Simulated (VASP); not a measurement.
These are PBE GGA, VASP's PBE PAW potentials (set 64) (plane waves; VASP) values and carry that method's errors.

VASP ran on this input.

**POSCAR**
```
YN
1
   -0.0000000000     2.4524717988     2.4524717988
    2.4524717988    -0.0000000000     2.4524717988
    2.4524717988     2.4524717988    -0.0000000000
Y N
1 1
Direct
  0.0000000000   0.0000000000   0.0000000000
  0.5000000000   0.5000000000   0.5000000000
```

### KPOINTS
```
kpoints
0
G
 10 10 10
0 0 0
```

INCAR:
```
SYSTEM = YN
PREC = Normal; ENCUT = 450; LREAL = F
LASPH = T
EDIFF = 1E-5; NELM = 100; NELMIN = 4
ALGO = Fast; LMAXMIX = 4
ISMEAR = 0; SIGMA = 0.05
GGA = PE
IBRION = 2; NSW = 20; ISIF = 2
EDIFFG = -0.03
LWAVE = F; LCHARG = F
```

POTCAR, in this order: Y_sv N (PBE.64 set). Program: vasp_std.

What VASP printed:

OSZICAR:
```
       N       E                     dE             d eps       ncg     rms          rms(c)
DAV:   1     0.502123188256E+02    0.50212E+02   -0.81282E+03  1152   0.120E+03
DAV:   2    -0.189904572142E+02   -0.69203E+02   -0.64165E+02  1504   0.237E+02
DAV:   3    -0.218443588638E+02   -0.28539E+01   -0.28349E+01  1504   0.435E+01
DAV:   4    -0.219272649064E+02   -0.82906E-01   -0.82874E-01  1460   0.687E+00
DAV:   5    -0.219287667494E+02   -0.15018E-02   -0.15018E-02  1460   0.778E-01    0.308E+01
RMM:   6    -0.182810937170E+02    0.36477E+01   -0.12854E+01  1152   0.188E+01    0.305E+01
RMM:   7    -0.182075370869E+02    0.73557E-01   -0.13698E+00  1227   0.905E+00    0.225E+01
RMM:   8    -0.182298797061E+02   -0.22343E-01   -0.67807E-01  1283   0.501E+00    0.606E+00
RMM:   9    -0.182288618379E+02    0.10179E-02   -0.14608E-01  1293   0.232E+00    0.180E+00
RMM:  10    -0.182331761972E+02   -0.43144E-02   -0.44195E-02  1500   0.845E-01    0.186E+00
RMM:  11    -0.182374080004E+02   -0.42318E-02   -0.15055E-02  1483   0.478E-01    0.103E+00
RMM:  12    -0.182516502770E+02   -0.14242E-01   -0.20248E-02  1368   0.922E-01    0.225E+00
RMM:  13    -0.182670366738E+02   -0.15386E-01   -0.16416E-02  1374   0.814E-01    0.309E+00
RMM:  14    -0.182488253227E+02    0.18211E-01   -0.73921E-03  1200   0.762E-01    0.242E+00
RMM:  15    -0.182390686138E+02    0.97567E-02   -0.16470E-01  1716   0.305E+00    0.134E+00
RMM:  16    -0.182373275478E+02    0.17411E-02   -0.63759E-03  1281   0.514E-01    0.104E+00
RMM:  17    -0.182335967695E+02    0.37308E-02   -0.30991E-03  1203   0.460E-01    0.597E-01
RMM:  18    -0.182324618058E+02    0.11350E-02   -0.32093E-03  1207   0.450E-01    0.156E-01
RMM:  19    -0.182324092806E+02    0.52525E-04   -0.72859E-04  1303   0.198E-01    0.294E-02
RMM:  20    -0.182324209644E+02   -0.11684E-04   -0.12757E-04  1046   0.613E-02    0.128E-02
RMM:  21    -0.182324239035E+02   -0.29392E-05   -0.23525E-05   854   0.274E-02
   1 F= -.18232424E+02 E0= -.18232423E+02  d E =-.182324E+02
```

### OUTCAR
```
------------------------ aborting loop because EDIFF is reached ----------------------------------------
  FORCE on cell =-STRESS in cart. coord.  units (eV):
  Direction    XX          YY          ZZ          XY          YZ          ZX
  --------------------------------------------------------------------------------------
  Total       -0.1141477     -0.1141477     -0.1141477      0.0000000     -0.0000000      0.0000000
  in kB       -6.1992028     -6.1992028     -6.1992028      0.0000000     -0.0000000      0.0000000
  external PRESSURE =      -6.1992028 kB  Pullay stress =       0.0000000 kB
  volume of cell :       29.50
      direct lattice vectors                 reciprocal lattice vectors
     0.000000000  2.452471799  2.452471799    -0.203875943  0.203875943  0.203875943
     2.452471799  0.000000000  2.452471799     0.203875943 -0.203875943  0.203875943
     2.452471799  2.452471799  0.000000000     0.203875943  0.203875943 -0.203875943
 POSITION                                       TOTAL-FORCE (eV/Angst)
 -----------------------------------------------------------------------------------
      0.00000      0.00000      0.00000        -0.000000     -0.000000     -0.000000
      2.45247      2.45247      2.45247         0.000000      0.000000      0.000000
 -----------------------------------------------------------------------------------
    total drift:                               -0.000000      0.000000      0.000000
  FREE ENERGIE OF THE ION-ELECTRON SYSTEM (eV)
  ---------------------------------------------------
  free  energy   TOTEN  =       -18.2324239035 eV

  energy  without entropy=      -18.2324212316  energy(sigma->0) =      -18.23242257

 reached required accuracy - stopping structural energy minimisation
```
(Selected blocks of OUTCAR.)

OUTCAR:
```
 val. band max:        4.0973742675   @ k =   0.0000   0.0000   0.0000

 cond. band min:       4.3009251552   @ k =   0.5000   0.5000   0.0000


 Fermi energy:         4.1990843321

 k-point     1 :       0.0000    0.0000    0.0000
  band No.  band energies     occupation
      1     -36.7789      2.00000
      2     -16.4299      2.00000
      3     -16.4299      2.00000
      4     -16.4299      2.00000
      5      -8.7933      2.00000
      6       4.0970      1.99612
      7       4.0974      1.99598
      8       4.0974      1.99598
      9       7.2211      0.00000
     10       7.2211      0.00000
     11       7.2211      0.00000
     12       8.1762      0.00000

 k-point     2 :       0.1000    0.0000    0.0000
  band No.  band energies     occupation
      1     -36.7682      2.00000
      2     -16.5486      2.00000
      3     -16.4378      2.00000
      4     -16.4378      2.00000
      5      -8.6241      2.00000
      6       3.4724      2.00000
      7       3.7609      2.00000
      8       3.7612      2.00000
      9       7.2951      0.00000
     10       7.4636      0.00000
     11       7.4636      0.00000
     12       8.7517      0.00000

 k-point     3 :       0.2000    0.0000    0.0000
  band No.  band energies     occupation
      1     -36.7398      2.00000
      2     -16.8410      2.00000
      3     -16.4584      2.00000
      4     -16.4584      2.00000
      5      -8.1916      2.00000
      6       2.2747      2.00000
      7       3.0813      2.00000
      8       3.0816      2.00000
      9       7.5139      0.00000
     10       8.1074      0.00000
     11       8.1074      0.00000
     12       9.9581      0.00000

 k-point     4 :       0.3000    0.0000    0.0000
  band No.  band energies     occupation
      1     -36.7046      2.00000
      2     -17.1726      2.00000
      3     -16.4836      2.00000
      4     -16.4836      2.00000
      5      -7.6664      2.00000
      6       1.1374      2.00000
...
```

At this cut-off the stress carries a Pulay error, which pulls relaxed volumes low.

The compound is YN in the rock salt structure. It was relaxed first.
